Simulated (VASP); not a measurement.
# CaPd2N2 with AM05: from relaxation to properties, part 3 of 5

Wanted: the relaxed cell of CaPd2N2 and its properties. The cell is invented: it takes the structure of a Materials Project entry for CaRu2N2 (space group 12 there), with some of its atoms replaced by other elements, volume scaled by an estimate. It may not be a known or stable phase.

VASP 6.6.1, plane waves and PAW; the level of theory is named at each step.

Still holding for the runs below: The k-mesh is coarse for a metal.

So far. Step 2 (Rough relaxation of the start cell): It ends with a largest force of 0.026 eV/Å and a pressure of -0.21 GPa. Step 3 (Relaxing cell and atoms (AM05)): It ends with a largest force of 0.007 eV/Å and a pressure of 0.02 GPa.

## Step 4: Density, ELF and potential (AM05)

Level of this step: AM05; plane waves and PAW (Pd, Ca_sv, N); invented cell (VASP).

The relaxed cell gets a fresh self-consistent run, on a basis set for its own volume, to fix the density and to check the remaining stress.

Input file INCAR:

```
SYSTEM = CaPd2N2
PREC = Accurate
ENCUT = 520
EDIFF = 1E-06
NELM = 100
ISMEAR = -1
SIGMA = 0.05
LREAL = .FALSE.
ALGO = Normal
GGA = AM
NBANDS = 26
LORBIT = 11
LWAVE = .FALSE.
LCHARG = .TRUE.
ISIF = 2
LELF = .TRUE.
LVHAR = .TRUE.
```

Input file POSCAR:

```
CaPd2N2
1.0
    3.2457676800      0.0000000000      0.0000000000
   -1.6228838400      2.8109172700      0.0000000000
    0.0000000000      0.0000000000      6.9751935000
Pd Ca N
2 1 2
Direct
    0.3333333330      0.6666666670      0.1535780480
    0.6666666670      0.3333333330      0.8464219520
    0.0000000000      0.0000000000      0.5000000000
    0.3333333330      0.6666666670      0.7204807330
    0.6666666670      0.3333333330      0.2795192670
```

Input file KPOINTS:

```
Automatic mesh
0
Gamma
8 8 4
0 0 0
```

Potentials, in the order of the species: Pd, Ca_sv and N (PBE family, release 64).

The cell reached was symmetrised within 0.01 Å before this step, which raises the operations from 4 to 12, which the run then keeps.

The run is started by

```console
> mpirun -np 2 vasp_std
```

The program printed:

```text
[banner, memory and clock lines left out]
running    2 mpi-ranks, on    1 nodes
 distrk:  each k-point on    2 cores,    1 groups
 distr:  one band on    1 cores,    2 groups

 POSCAR found type information on POSCAR PdCaN
 POSCAR found :  3 types and       5 ions
 [... a notice as in an earlier step ...]

 LDA part: xc-table for (Slater+PW92), standard interpolation
 POSCAR, INCAR and KPOINTS ok, starting setup
 FFT: planning ... GRIDC
 FFT: planning ... GRID_SOFT
 FFT: planning ... GRID
 WAVECAR not read
 entering main loop
       N       E                     dE             d eps       ncg     rms          rms(c)
DAV:   1     0.323652963728E+03    0.32365E+03   -0.21025E+04  1820   0.155E+03
DAV:   2    -0.116572180324E+02   -0.33531E+03   -0.32708E+03  1966   0.395E+02
DAV:   3    -0.363193732119E+02   -0.24662E+02   -0.24208E+02  3010   0.970E+01
DAV:   4    -0.368415970330E+02   -0.52222E+00   -0.52073E+00  2310   0.135E+01
DAV:   5    -0.368618518839E+02   -0.20255E-01   -0.20236E-01  2770   0.217E+00    0.237E+01
DAV:   6    -0.333144925695E+02    0.35474E+01   -0.55533E+01  2280   0.584E+01    0.197E+01
DAV:   7    -0.299042927591E+02    0.34102E+01   -0.14366E+01  2072   0.333E+01    0.713E+00
DAV:   8    -0.300468428662E+02   -0.14255E+00   -0.26646E+00  2142   0.925E+00    0.299E+00
DAV:   9    -0.299831705074E+02    0.63672E-01   -0.16926E-01  2506   0.325E+00    0.790E-01
DAV:  10    -0.299830449583E+02    0.12555E-03   -0.32887E-02  2222   0.112E+00    0.352E-01
DAV:  11    -0.299832380263E+02   -0.19307E-03   -0.27786E-03  2354   0.404E-01    0.187E-01
DAV:  12    -0.299831011278E+02    0.13690E-03   -0.42604E-04  2216   0.177E-01    0.388E-02
DAV:  13    -0.299830974585E+02    0.36693E-05   -0.89290E-05  2616   0.624E-02    0.850E-03
DAV:  14    -0.299830974975E+02   -0.39017E-07   -0.65689E-06  2126   0.192E-02
   1 F= -.29983097E+02 E0= -.29971286E+02  d E =-.236226E-01
```

It took 37 s on 2 MPI ranks of AMD EPYC 7R43, shared host; peak memory 0.27 GiB.

Parts of OUTCAR (step 4):

```text
  LATTYP: Found a hexagonal cell.
 ALAT       =     3.2457676800
 C/A-ratio  =     2.1490119404

 Subroutine GETGRP returns: Found 12 space group operations
 (whereof 12 operations were pure point group operations)

The static configuration has the point symmetry D_3d.

 Found     35 irreducible k-points:

   k-points           NKPTS =     35   k-points in BZ     NKDIM =     35   number of bands    NBANDS=     26

   ENCUT  =  520.0 eV  38.22 Ry    6.18 a.u.   6.03  6.03 12.97*2*pi/ulx,y,z

   NELECT =      40.0000    total number of electrons

 E-fermi :   7.7674

 k-point     1 :       0.0000    0.0000    0.0000
  band No.  band energies     occupation
    ...
     14       3.8922      2.00000
     15       4.5539      2.00000
     16       5.2588      2.00000
     17       5.2588      2.00000
     18       7.7665      1.00928
     19       7.9735      0.03192
     20       8.6109      0.00000
     21       8.6109      0.00000
     22       8.9524      0.00000
     23       8.9524      0.00000
    ...

 k-point     2 :       0.1250    0.0000    0.0000
  band No.  band energies     occupation
    ...
     14       3.8782      2.00000
     15       4.2724      2.00000
     16       5.2510      2.00000
     17       5.5821      2.00000
     18       7.0268      2.00000
     19       8.1350      0.00128
     20       8.4791      0.00000
     21       8.5801      0.00000
     22       8.9431      0.00000
     23       8.9764      0.00000
    ...

  Total       -0.0193942     -0.0193942     -0.0090487      0.0000000      0.0000000      0.0000000
  in kB       -0.4882717     -0.4882717     -0.2278112      0.0000000      0.0000000      0.0000000
  external PRESSURE =      -0.4014515 kB  Pullay stress =       0.0000000 kB

  energy-cutoff  :      520.00
  volume of cell :       63.64
      direct lattice vectors                 reciprocal lattice vectors
     3.245767680  0.000000000  0.000000000     0.308093523  0.177877878  0.000000000
    -1.622883840  2.810917270  0.000000000     0.000000000  0.355755757  0.000000000
     0.000000000  0.000000000  6.975193500     0.000000000  0.000000000  0.143365198

 POSITION                                       TOTAL-FORCE (eV/Angst)
 -----------------------------------------------------------------------------------
     -0.00000      1.87394      1.07124         0.000000      0.000000     -0.014994
      1.62288      0.93697      5.90396        -0.000000      0.000000      0.014994
      0.00000      0.00000      3.48760         0.000000      0.000000      0.000000
     -0.00000      1.87394      5.02549        -0.000000      0.000000     -0.017000
      1.62288      0.93697      1.94970         0.000000      0.000000      0.017000
 -----------------------------------------------------------------------------------
    total drift:                                0.000000      0.000000      0.000000

  FREE ENERGIE OF THE ION-ELECTRON SYSTEM (eV)
  ---------------------------------------------------
  free  energy   TOTEN  =       -29.9830974975 eV

  energy  without entropy=      -29.9594748931  energy(sigma->0) =      -29.97128620

 total charge
# of ion       s       p       d       tot
------------------------------------------
    1        0.469   0.623   8.433   9.524
    2        0.469   0.623   8.433   9.524
    3        2.042   5.880   0.409   8.330
    4        1.261   2.317   0.000   3.578
    5        1.261   2.317   0.000   3.578
--------------------------------------------------
tot          5.501  11.759  17.275  34.534

[... 1 part as in an earlier step ...]

[... 7 further parts left out ...]
```

Numbers from this step:

- SCF cycles: 14
- irreducible k-points: 35
- symmetry operations: 12
- Fermi energy: 7.767 eV
- pressure: -0.04015 GPa

Valence electrons inside each PAW sphere by angular momentum. Sphere charges, by row:

| atom | s (e) | p (e) | d (e) | tot (e) |
| --- | --- | --- | --- | --- |
| Pd1 | 0.469 | 0.623 | 8.433 | 9.524 |
| Pd2 | 0.469 | 0.623 | 8.433 | 9.524 |
| Ca3 | 2.042 | 5.88 | 0.409 | 8.33 |
| N4 | 1.261 | 2.317 | 0 | 3.578 |
| N5 | 1.261 | 2.317 | 0 | 3.578 |

ELF in the ac plane of the cell as run, not the conventional one, at fractional y = 0.333, with atoms of Pd and N within 0.2 Å of it. It is the smooth field of the valence electrons, not physical close to the nuclei.

Ten even steps from '_' (0.00) to '@' (0.89), each cell a mean:
```
::::::::::::::::::------------::::
::..........::::::..........::::::
::..........::::..____________::::
::::::::::::::::..____________..::
::----==--::::::::__________..::::
--==++++++==--::::::::....::::::::
--++++**++==--::::----==------::::
--==========--::::::--------::::::
..::::::::::......::::::::::......
__..........______..........______
..::----::..______________________
::--======--..______..::....____..
..--====--::..__..::==++++--::__..
......::....__..--**%%@@%%%%++--..
..__________..==##@@@@@@@@@@%%**--
--..........--**%%@@@@%%%%@@@@%%++
--::....::::==##%%%%**--==##%%%%**
--::::::::::==##%%%%**--==**%%%%**
::::----::::--++##%%%%%%%%%%%%##==
::::------::::--==**##%%%%##**==::
::::::::::::::::::--======----::..
::::::::::::::....................
::::::::::::::::................::
::::::::::::::::::::::::::::::::::
```
Columns run along a (3.2 Å), rows up along c (7.0 Å). Atoms in or near the plane, at fractional coordinates: Pd at (0.67, 0.85), N at (0.67, 0.28).

Valence density in the ac plane of the cell as run, not the conventional one, at fractional y = 0.333, with atoms of Pd and N within 0.2 Å of it. It is the smooth field of the valence electrons, not physical close to the nuclei.

Ten even steps from '_' (0.1 e/Å³) to '@' (5.8 e/Å³), each cell a mean:
```
__________________....::::....____
________________..::======--::..__
______________..--++##%%%%**==::..
______________..--++%%@@@@##++::..
______________..::==**####++--::..
________________..::------::....__
____________________........______
__________________________________
__________________________________
__________________________________
__________________________________
__________________________________
__________________________________
__________________________________
__________________..........______
________________..::--====--::..__
______________..::--++****++--..__
______________..::--++++++==--..__
________________..::--==----....__
______..__________..........______
__________________________________
__________________________________
__________________________________
__________________________________
```
Columns run along a (3.2 Å), rows up along c (7.0 Å). Atoms in or near the plane, at fractional coordinates: Pd at (0.67, 0.85), N at (0.67, 0.28).

Electrostatic potential energy in the ac plane of the cell as run, not the conventional one, at fractional y = 0.333, with atoms of Pd and N within 0.2 Å of it. With pseudopotentials it is smooth inside the atoms' cores, unlike the true potential.

Ten even steps from '_' (-61 eV) to '@' (2 eV), each cell a mean:
```
@@@@@@@@@@@@@@@@%%**++++++++##%%@@
@@@@@@@@@@@@@@##++--......::--**%%
@@@@@@@@@@@@%%++::__________..--**
%%@@@@@@@@@@%%++::____________--**
@@@@@@@@@@@@%%**--..________..==##
@@@@@@@@@@@@@@%%**==::::::--==##%%
@@@@@@@@@@@@@@@@%%%%##****##%%@@@@
@@@@@@@@@@@@@@@@@@@@@@@@@@@@@@@@@@
@@@@@@@@@@@@@@@@@@@@@@@@@@@@@@@@@@
@@@@%%%%@@@@@@@@@@@@@@@@@@@@@@@@@@
%%%%%%%%%%%%@@@@@@@@@@@@@@@@@@@@@@
%%%%%%##%%%%%%@@@@@@@@@@@@@@@@@@@@
%%%%%%%%%%%%%%@@@@@@@@@@@@@@@@@@@@
@@%%%%%%%%@@@@@@@@@@@@@@@@@@@@@@@@
@@@@@@@@@@@@@@@@@@@@%%%%%%@@@@@@@@
@@@@@@@@@@@@@@@@%%**--::::==##@@@@
@@@@@@@@@@@@@@@@##::..--::..==%%@@
@@@@@@@@@@@@@@@@##--..::::..==%%@@
@@%%%%%%%%%%@@@@%%**==----++##@@@@
%%%%######%%@@@@@@@@%%%%%%@@@@@@@@
@@%%######%%@@@@@@@@@@@@@@@@@@@@@@
@@%%%%%%%%%%@@@@@@@@@@@@@@@@@@@@@@
@@@@@@@@@@@@@@@@@@@@@@@@@@@@@@@@@@
@@@@@@@@@@@@@@@@@@@@@@@@@@@@@@@@@@
```
Columns run along a (3.2 Å; values clipped at the 3rd and 97th percentile), rows up along c (7.0 Å). Atoms in or near the plane, at fractional coordinates: Pd at (0.67, 0.85), N at (0.67, 0.28).

The pressure is -0.04 GPa and the largest force 0.017 eV/Å.

## Step 5: Bands along the symmetry lines (AM05)

Levels along the symmetry lines show where the bands peak and cross; KPOINTS_OPT computes them in the converged potential.

Input file INCAR:

```
SYSTEM = CaPd2N2
PREC = Accurate
ENCUT = 520
EDIFF = 1E-06
NELM = 100
ISMEAR = -1
SIGMA = 0.05
LREAL = .FALSE.
ALGO = Normal
GGA = AM
NBANDS = 35
LORBIT = 11
LWAVE = .FALSE.
LCHARG = .FALSE.
KPAR = 2
```

POSCAR is that of step 4.

KPOINTS is that of step 4.

Input file KPOINTS_OPT:

```
Line mode
16
Line-mode
Reciprocal
  0.00000000   0.00000000   0.00000000 GAMMA
  0.50000000   0.00000000   0.00000000 M

  0.50000000   0.00000000   0.00000000 M
  0.33333333   0.33333333   0.00000000 K

  0.33333333   0.33333333   0.00000000 K
  0.00000000   0.00000000   0.00000000 GAMMA

  0.00000000   0.00000000   0.00000000 GAMMA
  0.00000000   0.00000000   0.50000000 A

  0.00000000   0.00000000   0.50000000 A
  0.50000000   0.00000000   0.50000000 L

  0.50000000   0.00000000   0.50000000 L
  0.33333333   0.33333333   0.50000000 H

  0.33333333   0.33333333   0.50000000 H
  0.00000000   0.00000000   0.50000000 A

  0.50000000   0.00000000   0.50000000 L
  0.50000000   0.00000000   0.00000000 M

  0.33333333   0.33333333   0.00000000 K
  0.33333333   0.33333333   0.50000000 H
```

The run is started by

```console
> mpirun -np 2 vasp_std
```

The program printed:

```text
[... set-up lines as in an earlier step ...]
 entering main loop
       N       E                     dE             d eps       ncg     rms          rms(c)
DAV:   1     0.317455448585E+03    0.31746E+03   -0.19978E+04  2450   0.115E+03
DAV:   2    -0.167493089901E+02   -0.33420E+03   -0.31485E+03  2715   0.319E+02
DAV:   3    -0.365444900153E+02   -0.19795E+02   -0.19393E+02  3456   0.768E+01
DAV:   4    -0.368584763657E+02   -0.31399E+00   -0.31015E+00  3417   0.816E+00
DAV:   5    -0.368624258261E+02   -0.39495E-02   -0.39481E-02  2878   0.816E-01    0.237E+01
DAV:   6    -0.334546071131E+02    0.34078E+01   -0.26150E+01  2811   0.434E+01    0.196E+01
DAV:   7    -0.299924140031E+02    0.34622E+01   -0.96268E+00  2664   0.248E+01    0.699E+00
DAV:   8    -0.300013382273E+02   -0.89242E-02   -0.10644E+00  2757   0.519E+00    0.252E+00
DAV:   9    -0.299827564103E+02    0.18582E-01   -0.32498E-02  3106   0.153E+00    0.540E-01
DAV:  10    -0.299830410155E+02   -0.28461E-03   -0.75748E-03  2798   0.517E-01    0.283E-01
DAV:  11    -0.299831214294E+02   -0.80414E-04   -0.82991E-04  2958   0.194E-01    0.731E-02
DAV:  12    -0.299830941953E+02    0.27234E-04   -0.17319E-04  2838   0.800E-02    0.406E-02
DAV:  13    -0.299830978395E+02   -0.36442E-05   -0.19629E-05  2820   0.316E-02    0.653E-03
DAV:  14    -0.299830976729E+02    0.16667E-06   -0.10557E-06  2098   0.742E-03
   1 F= -.29983098E+02 E0= -.29971287E+02  d E =-.236218E-01
 Start KPOINTS_OPT (optional k-point list driver)
k-point batch [1-35\144]
       N       E                     dE             ncg
DAV:   1     0.101514524225E+05   -0.32542E+05     2450
DAV:   2    -0.126347583263E+04   -0.11415E+05     2666
DAV:   3    -0.187281651767E+04   -0.60934E+03     3490
DAV:   4    -0.188539961037E+04   -0.12583E+02     3537
DAV:   5    -0.188555820370E+04   -0.15859E+00     2916
DAV:   6    -0.188556072047E+04   -0.25168E-02     3101
DAV:   7    -0.188556079266E+04   -0.72191E-04     2828
DAV:   8    -0.188556079548E+04   -0.28182E-05     2250
DAV:   9    -0.188556079564E+04   -0.16602E-06     1823
[...]
k-point batch [141-144\144]
       N       E                     dE             ncg
DAV:   1     0.465390459194E+05   -0.55243E+04      280
DAV:   2     0.452459007442E+05   -0.12931E+04      308
DAV:   3     0.451795133355E+05   -0.66387E+02      364
DAV:   4     0.451786299959E+05   -0.88334E+00      408
DAV:   5     0.451786121147E+05   -0.17881E-01      349
DAV:   6     0.451786117822E+05   -0.33245E-03      330
DAV:   7     0.451786117718E+05   -0.10429E-04      330
DAV:   8     0.451786117714E+05   -0.38733E-06      280
```

The job ended after 2.3 min (2 MPI ranks; peak memory 0.44 GiB; 4.6 min of CPU time).

From OUTCAR (step 5):

```text
   k-points           NKPTS =     35   k-points in BZ     NKDIM =     35   number of bands    NBANDS=     35

   NELECT =      40.0000    total number of electrons

 E-fermi :   7.7676

 k-point     1 :       0.0000    0.0000    0.0000
  band No.  band energies     occupation
    ...
     14       3.8922      2.00000
     15       4.5539      2.00000
     16       5.2588      2.00000
     17       5.2588      2.00000
     18       7.7667      1.00899
     19       7.9736      0.03196
     20       8.6110      0.00000
     21       8.6110      0.00000
     22       8.9527      0.00000
     23       8.9527      0.00000
    ...

  Total       -0.0173929     -0.0173929     -0.0102023      0.0000000      0.0000000      0.0000000
  in kB       -0.4378855     -0.4378855     -0.2568554      0.0000000      0.0000000      0.0000000
  external PRESSURE =      -0.3775421 kB  Pullay stress =       0.0000000 kB

 POSITION                                       TOTAL-FORCE (eV/Angst)
 -----------------------------------------------------------------------------------
     -0.00000      1.87394      1.07124         0.000000      0.000000     -0.015597
      1.62288      0.93697      5.90396        -0.000000      0.000000      0.015597
      0.00000      0.00000      3.48760        -0.000000      0.000000      0.000000
     -0.00000      1.87394      5.02549         0.000000      0.000000     -0.017761
      1.62288      0.93697      1.94970        -0.000000     -0.000000      0.017761
 -----------------------------------------------------------------------------------
    total drift:                                0.000000      0.000000      0.000000

  FREE ENERGIE OF THE ION-ELECTRON SYSTEM (eV)
  ---------------------------------------------------
  free  energy   TOTEN  =       -29.9830976729 eV

  energy  without entropy=      -29.9594759183  energy(sigma->0) =      -29.97128680

[... 7 parts as in an earlier step ...]

[... 9 further parts left out ...]
```

Spin-orbit coupling is off here; it would split degenerate levels.

Numbers from this step:

```yaml
bands: 35
fermi_energy: 7.768 eV
pressure: -0.03775 GPa
```

The electronic bands at the labelled points (eV, zero at the Fermi level; # counts the bands kept):

| point | #12 | #13 | #14 | #15 | #16 | #17 | #18 | #19 |
| --- | --- | --- | --- | --- | --- | --- | --- | --- |
| Γ | 0.00 | 0.21 | 0.84 | 0.84 | 1.19 | 1.19 | 3.51 | 4.99 |
| 0.53 of the way | -1.65 | -0.56 | 0.46 | 0.57 | 0.94 | 2.04 | 3.71 | 5.09 |
| M | -1.96 | -1.66 | -0.97 | -0.32 | 0.48 | 3.14 | 4.41 | 5.52 |
| 0.47 of the way | -2.28 | -1.88 | -0.86 | -0.38 | 0.69 | 3.56 | 4.60 | 5.77 |
| K | -2.53 | -2.11 | -0.33 | -0.33 | 0.50 | 4.67 | 4.67 | 5.70 |
| 0.53 of the way | -1.81 | -0.93 | 0.49 | 0.55 | 1.04 | 2.14 | 4.24 | 4.30 |
| Γ | 0.00 | 0.21 | 0.84 | 0.84 | 1.19 | 1.19 | 3.51 | 4.99 |
| 0.47 of the way | -0.54 | 0.62 | 0.62 | 0.88 | 1.41 | 1.41 | 3.55 | 4.43 |
| A | -0.84 | 0.46 | 0.46 | 1.43 | 1.57 | 1.57 | 3.62 | 3.86 |
| 0.47 of the way | -1.05 | -0.83 | 0.47 | 0.60 | 0.93 | 2.12 | 3.73 | 4.69 |
| L | -2.19 | -1.47 | -1.01 | -0.66 | 0.81 | 3.16 | 4.09 | 5.12 |
| 0.47 of the way | -2.35 | -2.07 | -0.97 | -0.06 | 0.61 | 3.48 | 4.69 | 5.24 |
| H | -2.69 | -1.97 | -0.28 | -0.28 | 0.31 | 4.52 | 4.52 | 6.13 |
| 0.47 of the way | -1.58 | -1.36 | -0.05 | 0.64 | 0.76 | 2.44 | 4.19 | 4.30 |
| A | -0.84 | 0.46 | 0.46 | 1.43 | 1.57 | 1.57 | 3.62 | 3.86 |
| jump to L | -2.19 | -1.47 | -1.01 | -0.66 | 0.81 | 3.16 | 4.09 | 5.12 |
| 0.47 of the way | -2.07 | -1.56 | -0.99 | -0.53 | 0.69 | 3.16 | 4.20 | 5.30 |
| M | -1.96 | -1.66 | -0.97 | -0.32 | 0.48 | 3.14 | 4.41 | 5.52 |
| jump to K | -2.53 | -2.11 | -0.33 | -0.33 | 0.50 | 4.67 | 4.67 | 5.70 |
| 0.47 of the way | -2.59 | -2.05 | -0.31 | -0.31 | 0.41 | 4.59 | 4.59 | 5.92 |
| H | -2.69 | -1.97 | -0.28 | -0.28 | 0.31 | 4.52 | 4.52 | 6.13 |

Of the projections kept (Pd, Ca, N), the largest for each band there; the rest of the weight can lie on other orbitals:

| point | #12 | #13 | #14 | #15 | #16 | #17 | #18 | #19 |
| --- | --- | --- | --- | --- | --- | --- | --- | --- |
| Γ | Pd 0.52 | Pd 0.52 | Pd 0.53 | Pd 0.53 | N 0.53 | N 0.53 | Ca 0.75 | Pd 0.52 |
| M | Pd 0.74 | Pd 0.94 | Pd 0.64 | Pd 0.61 | Pd 0.65 | Ca 0.60 | Pd 0.77 | Pd 0.59 |
| K | Pd 0.95 | Pd 0.78 | Pd 0.74 | Pd 0.74 | Pd 0.75 | Ca 0.66 | Ca 0.66 | Pd 0.56 |
| Γ | Pd 0.52 | Pd 0.52 | Pd 0.53 | Pd 0.53 | N 0.53 | N 0.53 | Ca 0.75 | Pd 0.52 |
| A | Pd 0.65 | Pd 0.46 | Pd 0.46 | N 0.65 | Pd 0.53 | Pd 0.53 | Ca 0.71 | N 0.43 |
| L | Pd 0.78 | Pd 0.83 | N 0.52 | Pd 0.63 | Pd 0.63 | Ca 0.53 | Pd 0.61 | Pd 0.76 |

There is no gap at this level.

(Part 3 of 5 ends here.)

[Lines on the potential files, build, host, timing and source positions are cut from VASP's logs without a mark.]

[Logs are printed without paths, hosts, clocks, repeated set-up lines and the standing remarks that a program may print on its own settings, such as how far it seeks lower states.]

[Hosts, paths, dates, database ids (printed as entryN), source tags and the programs' standing remarks are cut or masked in the printed files.]

[A measured line is paired with the nearest computed mode of its activity, which favours agreement.]

[In band tables of VASP the shares of atoms and orbitals are scaled to a sum of 1 inside the atoms' spheres.]
